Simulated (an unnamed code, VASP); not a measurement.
## Cross-check of HfN (HfN strained to the junction's net) between VASP and the unnamed code

Aim: how closely do two programs agree when they are given the same cell, functional and k mesh? The cell is generated by rule, not measured, and may not be a known phase. The structure shown is the end of the unnamed-code relaxation below.

Main program and level: unnamed code; plane waves, with VASP 6.6.1 beside it; PBE.

### Step 1. Set-up

It takes space group R-3m (No. 166, trigonal). The conventional cell has a = 3.104 Å, b = 3.104 Å, c = 8.130 Å, α = 90.00°, β = 90.00°, γ = 120.00°. Hf has 6 N at 2.25 Å nearest. Nearest to N lie 6 Hf at 2.25 Å. Farther neighbours and most contacts between anions are not listed.

### Step 2. The unnamed code: relaxation, PBE

The unnamed code runs on its default PAW (the set named soft_2) files.

This run makes the geometry at which the two programs are then compared.

Contents of input.yaml:

```yaml
crystal:
  lattice:
    - [3.104, 0.0, 0.0]
    - [-1.552, 2.6881428533, 0.0]
    - [0.0, 0.0, 8.016271956]
  atoms:
    - { symbol: Hf, position: [0.0, 0.0, 0.0] }
    - { symbol: "N", position: [0.3333333333, 0.6666666667, 0.1666666667] }
    - { symbol: Hf, position: [0.6666666667, 0.3333333333, 0.3333333333] }
    - { symbol: "N", position: [0.0, 0.0, 0.5] }
    - { symbol: Hf, position: [0.3333333333, 0.6666666667, 0.6666666667] }
    - { symbol: "N", position: [0.6666666667, 0.3333333333, 0.8333333333] }
kpoints:
  mp_grid: { grid: [12, 12, 4] }
scf:
  occupations: { method: fermi_dirac, width: 0.1 }
  max_iter: 150
hamiltonian:
  xc: pbe
relax:
  f_tol: 0.01
  max_steps: 40
  cell: { fix: [a, b, angles] }
```

Launch:

```bash
$ dft run input.yaml --threads 4 --pin off --max-ram 12288MiB --backend cpu --events-out ev --progress --plain --runs-dir out
```

Numbers of over 12 decimals in the logs are rounded to 6 here.

Log:

```text
Engine: dft, x86_64-unknown-linux-gnu
Pseudopotentials: kind: paw
Pseudopotential: Hf, paw, valence charge 26, recommended cutoff 420 eV (normal), Hf.paw
Pseudopotential: N, paw, valence charge 5, recommended cutoff 420 eV (normal), N.paw
Functional definition: PBE
  parameter kappa = 0.804
  parameter beta = 0.066725
  exchange = pbe_x(kappa = kappa, mu = beta*pi^2/3)
  correlation = pbe_c(beta = beta)
Crystal: 6 atoms, lattice volume = 66.888 Å³
Basis set: ecut = 420 eV, 1287 PW (Γ), exchange–correlation on 48×48×108 points (8 copies of the dense FFT grid, shifted against one another)
Bands: 56, of which v1, the nominal top of the filled ones, is band 47 counted from 1 (46 counted from 0)
Symmetry: 36 space group operations
Space group: R-3m (ITA 166), of the structure as read, at distance tolerance 4.1e-5 Å
k-points: 69 of 576
Non-local potential: Hf, projectors of the file, l = 0: 3, l = 1: 2, l = 2: 2, l = 3: 3
Non-local potential: N, projectors of the file, l = 0: 2, l = 1: 2, l = 2: 1
PAW form: soft (Blöchl's): semilocal exchange-correlation on the pseudo side does not see the compensation charge
PAW one-centre angular grid: Hf, 590 points (default); XC on 64 Gauss nodes
PAW one-centre angular grid: N, 110 points (default); XC on 64 Gauss nodes
Initial density: superposition of atomic densities (neutral atoms: chi_scale 0, normalization atom), corrected by the library's trained network
Initial wavefunctions: pseudopotential atomic-orbital guess
Functional: x = pbe(κ = 0.804, μ = 0.219515), c = pbe(β = 0.066725)
SCF iter   1: F=—  HF=-48325.833276 eV  |F-HF|=—  |Δ(HF+E_count)|=         —  Δρ=5.18e-3  dr2=2.05e-2  ethr=1.77e-3  ⟨swp⟩=5.1  Hψ=11682  notcnv=0  defer=4
preconditioner: auto → Kerker (q_TF=auto, 2.882 Å⁻¹)  [metal: Δε(μ)=0.019 eV  Ē_g=18.232 eV  σ=0.100 eV  W_gap=0.05  n_scr=36 (ndim 8)  ℏωp=42.3 eV  f_vac=0.000  D(μ)=1.60/eV (n_scr^D=4)]
SCF iter   2: F=—  HF=-48325.828424 eV  |F-HF|=—  |Δ(HF+E_count)|=   4.85e-3  Δρ=1.58e-3  dr2=1.23e-3  ethr=2.20e-5  ⟨swp⟩=2.0  Hψ=6746  notcnv=0  defer=9
SCF iter   3: F=—  HF=-48325.827962 eV  |F-HF|=—  |Δ(HF+E_count)|=   4.62e-4  Δρ=8.07e-4  dr2=2.61e-4  ethr=1.32e-6  ⟨swp⟩=2.0  Hψ=5816  notcnv=0  defer=9
SCF iter   4: F=—  HF=-48325.827905 eV  |F-HF|=—  |Δ(HF+E_count)|=   5.64e-5  Δρ=3.36e-4  dr2=3.25e-5  ethr=2.81e-7  ⟨swp⟩=2.0  Hψ=6958  notcnv=0  defer=9
SCF iter   5: F=—  HF=-48325.827831 eV  |F-HF|=—  |Δ(HF+E_count)|=   7.40e-5  Δρ=7.08e-5  dr2=1.41e-6  ethr=3.49e-8  ⟨swp⟩=2.2  Hψ=6714  notcnv=0  defer=9
SCF iter   6: F=—  HF=-48325.827831 eV  |F-HF|=—  |Δ(HF+E_count)|=   2.63e-7  Δρ=1.32e-5  dr2=9.81e-8  ethr=1.08e-10  ⟨swp⟩=4.7  Hψ=18707  notcnv=0
SCF iter   7: F=-48325.827831 eV  HF=-48325.827831 eV  |F-HF|=6.09e-9  |Δ(HF+E_count)|=   2.84e-8  Δρ=3.74e-6  dr2=1.08e-8  ethr=1.06e-10  ⟨swp⟩=4.7  Hψ=14725  notcnv=0
SCF 1 converged in 7 iterations: F = -48325.827831 eV  dr2 = 1.08e-8
  greatest PAW one-centre occupation: 0.998 electrons in one spin orbital (limit 2), on the Hf atom at site 4 (counted from 0), in its partial waves of l = 0
relax step   1: F+E_penalty+E_count = -48325.82783084 eV  Δ(F+E_penalty+E_count) = +0.000e0 eV  max|allowed force component| = 1.499e-27 eV/Å  Δτ_max = 0.0000 Å  P = +15.834 GPa  Ω = 66.888 Å³  fix = [a, b, alpha, beta, gamma]  reactions: a +20.365, b +20.365 GPa  (7 SCF iters, dr2 threshold 1.00e-7 eV, accepted)
[...]
relax step   4: F+E_penalty+E_count = -48325.84429844 eV  Δ(F+E_penalty+E_count) = -5.059e-5 eV  max|allowed force component| = 1.177e-27 eV/Å  Δτ_max = 0.0000 Å  P = +11.438 GPa  Ω = 67.819 Å³  energy of the carried Pulay correction = -3.071e-3 eV  fix = [a, b, alpha, beta, gamma]  reactions: a +17.157, b +17.157 GPa  (4 SCF iters, dr2 threshold 2.55e-8 eV, accepted)
[...]
relax step   5: F+E_penalty+E_count = -48325.84775544 eV  Δ(F+E_penalty+E_count) = -3.457e-3 eV  max|allowed force component| = 1.338e-28 eV/Å  Δτ_max = 0.0000 Å  P = +11.496 GPa  Ω = 67.819 Å³  fix = [a, b, alpha, beta, gamma]  reactions: a +17.187, b +17.187 GPa  stress off target by 1.15e-1 GPa on what of the cell is left free  SCF on the basis re-selected at this cell (its energy is not comparable with the rows above)  (7 SCF iters)
[...]
relax step   6: F+E_penalty+E_count = -48325.84771044 eV  Δ(F+E_penalty+E_count) = +4.500e-5 eV  max|allowed force component| = 5.915e-28 eV/Å  Δτ_max = 0.0000 Å  P = +11.424 GPa  Ω = 67.835 Å³  energy of the carried Pulay correction = -5.088e-5 eV  fix = [a, b, alpha, beta, gamma]  reactions: a +17.135, b +17.135 GPa  (4 SCF iters, dr2 threshold 3.33e-8 eV, accepted)
[...]
relax step   7: F+E_penalty+E_count = -48325.84774857 eV  Δ(F+E_penalty+E_count) = -3.813e-5 eV  max|allowed force component| = 1.563e-28 eV/Å  Δτ_max = 0.0000 Å  P = +11.424 GPa  Ω = 67.835 Å³  fix = [a, b, alpha, beta, gamma]  reactions: a +17.135, b +17.135 GPa  stress off target by 3.37e-3 GPa on what of the cell is left free  SCF on the basis re-selected at this cell (its energy is not comparable with the rows above)  (4 SCF iters)
basis re-selected at this cell: Δ(F+E_penalty+E_count) = -3.813e-5 eV, ΔP = +0.001 GPa vs the last step (what re-selecting the basis moved, of the pressure what is left beyond the Pulay correction that the steps carried, after the strain that the cell walked since its last selection, with what the two solves' SCF thresholds leave and, on support functions, any second-order correction that the steps lacked; it is no m [...]
SCF converged after 4 iterations
Free energy (F): -48325.847749 eV
Harris-Foulkes:  -48325.847749 eV  (|F-HF|=2.18e-11)
Internal energy: -48325.795191 eV  (E = F + TS)
E sigma→0 (E₀):  -48325.821470 eV
Entropy (-TS):   -0.052558 eV (-8.760 meV/atom)
Fermi energy:    24.311671 eV
--- Per-component energies (eV) ---
  E_band       = 592.989877
  E_kinetic    = 1676.786313
  E_local      = -13999.540725  (includes V_loc(G=0)·N_el)
  E_nonlocal   = -3594.386129
  E_hartree    = 6668.581618
  E_xc         = -1087.070249
  E_vxc        = -1037.370811  (∫ρ·V_xc dr)
  E_paw        = -21165.706250  (= ΣΔE_a)
  E_vpaw       = 4210.337773  (= ΣTr[D̂ρ^β])
  E_aug_tail   = 0.000287  (compensation charges beyond the density's cutoff)
  E_ewald      = -16824.460055
  E_smearing   = -0.052558  (= −TS)
  E_closure    = 0.000000  (closes the sum)
  Σ components = -48325.847749   (vs F -48325.847749, Δ=0.00e0)
--- Forces (eV/Å), atoms counted from 1 ---
  atom   1  Hf     0.00000000    -0.00000000    -0.00000000
  atom   2  N      0.00000000     0.00000000     0.00000000
  atom   3  Hf     0.00000000     0.00000000    -0.00000000
  atom   4  N      0.00000000    -0.00000000     0.00000000
  atom   5  Hf     0.00000000     0.00000000    -0.00000000
  atom   6  N      0.00000000     0.00000000     0.00000000
  max |Σ_I F_I| component: 2.23e-28 eV/Å
--- Stress (GPa, compression-positive) ---
       17.134948       0.000000      -0.000000
       -0.000000      17.134948      -0.000000
       -0.000000      -0.000000       0.003370
  P = ⅓ Tr σ = 11.4244 GPa (114.244 kbar)
--- Relaxed structure (5 steps of the walk, 5 accepted, 2 SCFs on fresh bases) ---
  F+E_penalty+E_count = -48325.84774857 eV   max|allowed force component| = 1.563e-28 eV/Å   (the final SCF, on the basis selected at the relaxed cell)
  cell:  # Å, volume = 67.8355 Å³
    - [3.104000, 0, 0]
    - [-1.552000, 2.688143, 0]
    - [0, 0, 8.129854]
  atoms:
    - { symbol: Hf, position: [0, 0, 0] }
    - { symbol: N, position: [0.333333, 0.666667, 0.166667] }
    - { symbol: Hf, position: [0.666667, 0.333333, 0.333333] }
    - { symbol: N, position: [0, 0, 0.5] }
    - { symbol: Hf, position: [0.333333, 0.666667, 0.666667] }
    - { symbol: N, position: [0.666667, 0.333333, 0.833333] }
```

Wall time 15 s (4 threads of Intel Xeon Platinum 8488C (Sapphire Rapids), shared host); peak memory 0.61 GiB.

In the SCF lines HF is the Harris–Foulkes energy and dr2 the Hartree energy of the density residual, in eV; the loop may stop once dr2 is under the threshold and the program's other checks hold. Hψ counts applications of the Hamiltonian.

### Step 3. VASP: single point, PBE

The same cell, functional, mesh and smearing now go to VASP, with its own data sets.

Lines of VASP's logs that name or quote its potential files are left out.

Contents of INCAR:

```
SYSTEM = HfN
PREC = Accurate
ENCUT = 600
EDIFF = 1E-06
NELM = 120
ISMEAR = -1
SIGMA = 0.1
LREAL = .FALSE.
ALGO = Normal
GGA = PE
NBANDS = 28
LASPH = .TRUE.
LORBIT = 11
LWAVE = .FALSE.
LCHARG = .FALSE.
ISIF = 2
GGA_COMPAT = .FALSE.
KPAR = 2
```

Contents of POSCAR:

```
HfN
1.0
    3.1040000000      0.0000000000      0.0000000000
   -1.5520000000      2.6881428533      0.0000000000
    0.0000000000      0.0000000000      8.1298538626
Hf N
3 3
Direct
    0.0000000000      0.0000000000      0.0000000000
    0.6666666667      0.3333333333      0.3333333333
    0.3333333333      0.6666666667      0.6666666667
    0.3333333333      0.6666666667      0.1666666667
    0.0000000000      0.0000000000      0.5000000000
    0.6666666667      0.3333333333      0.8333333333
```

Contents of KPOINTS:

```
Automatic mesh
0
Gamma
12 12 4
0 0 0
```

Potentials, in the order of the species: Hf_pv and N (PBE family, release 64).

Launch:

```bash
$ mpirun -np 2 vasp_std
```

Log:

```text
[banner, memory and clock lines left out]
running    2 mpi-ranks, on    1 nodes
 distrk:  each k-point on    1 cores,    2 groups
 distr:  one band on    1 cores,    1 groups

 POSCAR found type information on POSCAR HfN
 POSCAR found :  2 types and       6 ions
 LDA part: xc-table for (Slater+PW92), standard interpolation
 POSCAR, INCAR and KPOINTS ok, starting setup
 FFT: planning ... GRIDC
 FFT: planning ... GRID_SOFT
 FFT: planning ... GRID
 WAVECAR not read
 entering main loop
       N       E                     dE             d eps       ncg     rms          rms(c)
DAV:   1     0.245393327152E+03    0.24539E+03   -0.27283E+04  3864   0.178E+03
DAV:   2    -0.595224248003E+02   -0.30492E+03   -0.29665E+03  4896   0.423E+02
DAV:   3    -0.738896413129E+02   -0.14367E+02   -0.14150E+02  4872   0.806E+01
DAV:   4    -0.740841424069E+02   -0.19450E+00   -0.19275E+00  5000   0.933E+00
DAV:   5    -0.740870395709E+02   -0.28972E-02   -0.28882E-02  4936   0.853E-01    0.879E+01
DAV:   6    -0.652345407206E+02    0.88525E+01   -0.52760E+01  4480   0.345E+01    0.714E+01
DAV:   7    -0.651476410342E+02    0.86900E-01   -0.39966E+00  4460   0.115E+01    0.253E+01
DAV:   8    -0.651031397301E+02    0.44501E-01   -0.23531E-01  5024   0.271E+00    0.336E+00
DAV:   9    -0.650949581812E+02    0.81815E-02   -0.50877E-02  4528   0.129E+00    0.323E+00
DAV:  10    -0.650935938719E+02    0.13643E-02   -0.91301E-03  4584   0.548E-01    0.329E-01
DAV:  11    -0.650935843218E+02    0.95501E-05   -0.64014E-04  4608   0.159E-01    0.324E-01
DAV:  12    -0.650935702044E+02    0.14117E-04   -0.81787E-05  4720   0.488E-02    0.804E-02
DAV:  13    -0.650935716833E+02   -0.14789E-05   -0.34831E-06  4084   0.127E-02    0.154E-02
DAV:  14    -0.650935716580E+02    0.25287E-07   -0.67921E-08  2696   0.211E-03
   1 F= -.65093572E+02 E0= -.65067538E+02  d E =-.520677E-01
```

Parts of OUTCAR (step 3):

```text
ion  position               nearest neighbor table
   1  0.000  0.000  0.000-   4 2.25   6 2.25   4 2.25   6 2.25   6 2.25   4 2.25   2 3.25   3 3.25
                             3 3.25   2 3.25   3 3.25   2 3.25
   2  0.667  0.333  0.333-   4 2.25   4 2.25   4 2.25   5 2.25   5 2.25   5 2.25   1 3.25   1 3.25
                             1 3.25   3 3.25   3 3.25   3 3.25
   3  0.333  0.667  0.667-   6 2.25   6 2.25   6 2.25   5 2.25   5 2.25   5 2.25   1 3.25   1 3.25
                             1 3.25   2 3.25   2 3.25   2 3.25
   4  0.333  0.667  0.167-   2 2.25   2 2.25   2 2.25   1 2.25   1 2.25   1 2.25
   5  0.000  0.000  0.500-   2 2.25   3 2.25   3 2.25   2 2.25   2 2.25   3 2.25
   6  0.667  0.333  0.833-   3 2.25   3 2.25   3 2.25   1 2.25   1 2.25   1 2.25

  LATTYP: Found a hexagonal cell.
 ALAT       =     3.1040000000
 C/A-ratio  =     2.6191539506

 Subroutine GETGRP returns: Found 12 space group operations
 (whereof 12 operations were pure point group operations)

The static configuration has the point symmetry D_3d.

 Found     69 irreducible k-points:

   k-points           NKPTS =     69   k-points in BZ     NKDIM =     69   number of bands    NBANDS=     28

   dimension x,y,z NGX =    28 NGY =   28 NGZ =   70
   dimension x,y,z NGXF=    56 NGYF=   56 NGZF=  140

   ENCUT  =  600.0 eV  44.10 Ry    6.64 a.u.   6.20  6.20 16.24*2*pi/ulx,y,z

   NELECT =      45.0000    total number of electrons

 k-points in reciprocal lattice and weights: Automatic mesh
   0.00000000  0.00000000  0.00000000       0.002
   0.08333333  0.00000000  0.00000000       0.010
   0.16666667 -0.00000000  0.00000000       0.010
   0.25000000  0.00000000  0.00000000       0.010
   0.33333333 -0.00000000  0.00000000       0.010
   0.41666667 -0.00000000  0.00000000       0.010
   0.50000000  0.00000000  0.00000000       0.005
   0.08333333  0.08333333  0.00000000       0.010
   0.16666667  0.08333333  0.00000000       0.021
[...]
0.33333333  0.25000000  0.50000000       0.021
   0.33333333  0.33333333  0.50000000       0.003

 average (electrostatic) potential at core
       1 -34.4528       2 -34.4528       3 -34.4528       4 -61.3785       5 -61.3785
       6 -61.3785

 E-fermi :   8.4921

 k-point     1 :       0.0000    0.0000    0.0000
  band No.  band energies     occupation
    ...
     20       5.6655      2.00000
     21       5.6655      2.00000
     22       7.3996      1.99996
     23       8.5004      0.95853
     24       8.5004      0.95853
     25       9.9819      0.00000
     26       9.9819      0.00000
     27      10.6570      0.00000
     28      10.7115      0.00000

 k-point     2 :       0.0833    0.0000    0.0000
  band No.  band energies     occupation
    ...
     19       4.8237      2.00000
     20       5.0811      2.00000
     21       5.3931      2.00000
     22       7.5881      1.99976
     23       8.5098      0.91163
     24       8.7962      0.09119
     25       9.2741      0.00080
     26       9.8552      0.00000
     27      10.5474      0.00000
     28      10.9851      0.00000

 k-point     3 :       0.1667   -0.0000    0.0000
  band No.  band energies     occupation
    ...
     19       3.8112      2.00000
     20       4.2930      2.00000
     21       4.8077      2.00000
     22       7.8725      1.99593
     23       8.1013      1.96063
     24       8.7520      0.13832
     25       9.5482      0.00005
     26      10.1021      0.00000
     27      10.5536      0.00000
     28      11.7615      0.00000

  Total        6.2112005      6.2112005     -1.1480690     -0.0000000      0.0000000     -0.0000000
  in kB      146.6997373    146.6997373    -27.1157604     -0.0000000      0.0000000     -0.0000000
  external PRESSURE =      88.7612381 kB  Pullay stress =       0.0000000 kB

  energy-cutoff  :      600.00
  volume of cell :       67.84
      direct lattice vectors                 reciprocal lattice vectors
     3.104000000  0.000000000  0.000000000     0.322164948  0.186002020  0.000000000
    -1.552000000  2.688142853  0.000000000     0.000000000  0.372004039  0.000000000
     0.000000000  0.000000000  8.129853863     0.000000000  0.000000000  0.123003441

 POSITION                                       TOTAL-FORCE (eV/Angst)
 -----------------------------------------------------------------------------------
      0.00000      0.00000      0.00000        -0.000000      0.000000      0.000000
      1.55200      0.89605      2.70995        -0.000000      0.000000      0.000000
     -0.00000      1.79210      5.41990         0.000000     -0.000000     -0.000000
     -0.00000      1.79210      1.35498         0.000000      0.000000      0.000000
      0.00000      0.00000      4.06493         0.000000      0.000000      0.000000
      1.55200      0.89605      6.77488        -0.000000      0.000000      0.000000
 -----------------------------------------------------------------------------------
    total drift:                               -0.000000      0.000000      0.000000

  FREE ENERGIE OF THE ION-ELECTRON SYSTEM (eV)
  ---------------------------------------------------
  free  energy   TOTEN  =       -65.0935716580 eV

  energy  without entropy=      -65.0415039151  energy(sigma->0) =      -65.06753779

 total charge
# of ion       s       p       d       tot
------------------------------------------
    1        0.299   6.593   1.794   8.686
    2        0.299   6.593   1.794   8.686
    3        0.299   6.593   1.794   8.686
    4        1.233   2.515   0.000   3.748
    5        1.233   2.515   0.000   3.748
    6        1.233   2.515   0.000   3.748
--------------------------------------------------
tot          4.599  27.325   5.381  37.305

[... 3 further parts left out ...]
```

This run has no spin polarisation. Its electron count is odd, so without a moment it is a metal by construction. Harder data sets than Hf_pv exist (the GW ones), and pressures, volumes and forces can shift noticeably with them.

### Step 4. Comparison

Known differences besides the potentials themselves: the data sets hold 93 valence electrons in the unnamed code (on its default PAW (the set named soft_2) files) and 45 in VASP; the cutoff is 420 eV in the unnamed code and 600 eV in VASP; the unnamed code's pressure holds a Pulay correction, VASP's none. Total energies have different zeros and are not compared.

The two programs side by side:

| quantity | unnamed code | VASP | difference |
| --- | --- | --- | --- |
| pressure (GPa) | 11.42 | 8.88 | +2.55 |

### Step 5. Summary of results

| Item | Value |
| --- | --- |
| difference in pressure (single point, PBE) | 2.5 GPa |

**Reading.** The difference in pressure is 2.5 GPa (single point, PBE), beyond the 1 GPa picked in this series as the mark of a large difference. The data sets hold unlike numbers of valence electrons (93 in the unnamed code and 45 in VASP), so part of the differences may come from the potentials. What causes the difference of the single point, PBE pair stays open here. Such differences can come from data sets, numerical settings and the points named under the comparisons, not from the functional's error against experiment.

[Lines on the potential files, build, host, timing and source positions are cut from VASP's logs without a mark.]

[Logs are printed without paths, hosts, clocks, repeated set-up lines and the standing remarks that a program may print on its own settings, such as how far it seeks lower states.]

[Hosts, paths, dates, database ids (printed as entryN), source tags and the programs' standing remarks are cut or masked in the printed files.]

[VASP runs that did not converge can be left out without a line of their own.]
